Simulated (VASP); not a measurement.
Level of theory: optB86b-vdW, VASP's PBE PAW potentials (set 64) (plane waves; VASP 6.6.1).

The input files of a VASP run:

**KPOINTS**
```
k-points along high-symmetry lines
10
Line-mode
Reciprocal
  0.000000   0.000000   0.000000 ! GAMMA
  0.500000   0.000000   0.000000 ! M

  0.500000   0.000000   0.000000 ! M
  0.333333   0.333333   0.000000 ! K

  0.333333   0.333333   0.000000 ! K
  0.000000   0.000000   0.000000 ! GAMMA

  0.000000   0.000000   0.000000 ! GAMMA
  0.000000   0.000000   0.500000 ! A

  0.000000   0.000000   0.500000 ! A
  0.500000   0.000000   0.500000 ! L

  0.500000   0.000000   0.500000 ! L
  0.333333   0.333333   0.500000 ! H

  0.333333   0.333333   0.500000 ! H
  0.000000   0.000000   0.500000 ! A

  0.500000   0.000000   0.500000 ! L
  0.500000   0.000000   0.000000 ! M

  0.333333   0.333333   0.500000 ! H
  0.333333   0.333333   0.000000 ! K
```

**INCAR**
```
! general
SYSTEM   = PtTe2
PREC     = Accurate
ENCUT    = 520
LREAL    = .False.
LASPH    = .True.
ICHARG   = 11

! electronic loop
EDIFF    = 1E-7
NELM     = 100
ALGO     = Normal
LMAXMIX  = 6

! smearing
ISMEAR   = 0
SIGMA    = 0.05

! functional
GGA      = MK
LUSE_VDW = .True.
AGGAC    = 0.0
PARAM1   = 0.1234
PARAM2   = 1.0

! output
LWAVE    = .False.
LCHARG   = .False.
LORBIT   = 11
```

File POSCAR:
```
PtTe2
10.4120070
  0.1956142599  -0.3388137995   0.0000000000
  0.1956142599   0.3388137995   0.0000000000
  0.0000000000   0.0000000000   0.5000000027
Te Pt
2 1
Cartesian
  0.1956142599   0.1129381590   0.1312695502
  0.1956142599  -0.1129381590   0.3687304525
  0.0000000000   0.0000000000   0.0000000000
```

POTCAR, in this order: Te Pt (PBE.64 set). Program: vasp_std. Read from the step before: CHGCAR.

The resulting files:

**OSZICAR**
```
       N       E                     dE             d eps       ncg     rms          rms(c)
DAV:   1     0.117433166830E+03    0.11743E+03   -0.94278E+03  2700   0.124E+03
DAV:   2    -0.267055148642E+01   -0.12010E+03   -0.11733E+03  3463   0.218E+02
DAV:   3    -0.711349667926E+01   -0.44429E+01   -0.43692E+01  3274   0.444E+01
DAV:   4    -0.717503968303E+01   -0.61543E-01   -0.61513E-01  3682   0.563E+00
DAV:   5    -0.717590905269E+01   -0.86937E-03   -0.86936E-03  3400   0.554E-01
DAV:   6    -0.717594576220E+01   -0.36710E-04   -0.36710E-04  3903   0.860E-02
DAV:   7    -0.717594653221E+01   -0.77000E-06   -0.76978E-06  3302   0.945E-03
DAV:   8    -0.717594656809E+01   -0.35882E-07   -0.36171E-07  2873   0.172E-03
   1 F= -.71759466E+01 E0= -.71750086E+01  d E =-.187598E-02
```

### OUTCAR
```
 val. band max:        8.1898536506   @ k =   0.3333   0.3333   0.0556

 cond. band min:       8.2283879615   @ k =   0.3519   0.2963   0.0000



 k-point     1 :       0.0000    0.0000    0.0000
  band No.  band energies     occupation
      1      -5.5466      2.00000
      2      -2.2420      2.00000
      3       1.7629      2.00000
      4       2.7944      2.00000
      5       2.7944      2.00000
      6       4.6913      2.00000
      7       4.6913      2.00000
      8       5.7015      2.00000
      9       7.8362      2.00000
     10       7.8363      2.00000
     11       9.1767      0.00000
     12       9.1767      0.00000
     13       9.7982      0.00000
     14      11.0480      0.00000
     15      12.3162      0.00000

 k-point     2 :       0.0556    0.0000    0.0000
  band No.  band energies     occupation
      1      -5.5144      2.00000
      2      -2.2605      2.00000
      3       1.8009      2.00000
      4       2.8119      2.00000
      5       2.8213      2.00000
      6       4.6654      2.00000
      7       4.6754      2.00000
      8       5.6641      2.00000
      9       7.5696      2.00000
     10       7.7166      2.00000
     11       8.9161      0.00000
     12       9.2790      0.00000
     13       9.9686      0.00000
     14      11.2902      0.00000
     15      12.5043      0.00000

 k-point     3 :       0.1111    0.0000    0.0000
  band No.  band energies     occupation
      1      -5.4188      2.00000
      2      -2.3142      2.00000
      3       1.9130      2.00000
      4       2.8633      2.00000
      5       2.8998      2.00000
      6       4.5768      2.00000
      7       4.6319      2.00000
      8       5.5390      2.00000
      9       7.0139      2.00000
     10       7.4310      2.00000
     11       8.4790      0.00000
     12       9.5136      0.00000
     13      10.1070      0.00000
     14      11.8406      0.00000
     15      12.8538      0.00000

...
```

The density is held fixed in this step, so its total energy and stress have no physical meaning. Unless said otherwise, spin-orbit coupling is left out, though it shifts the bands of the heavy elements here.

The compound is PtTe2 in the 1T layered structure. It was relaxed first.
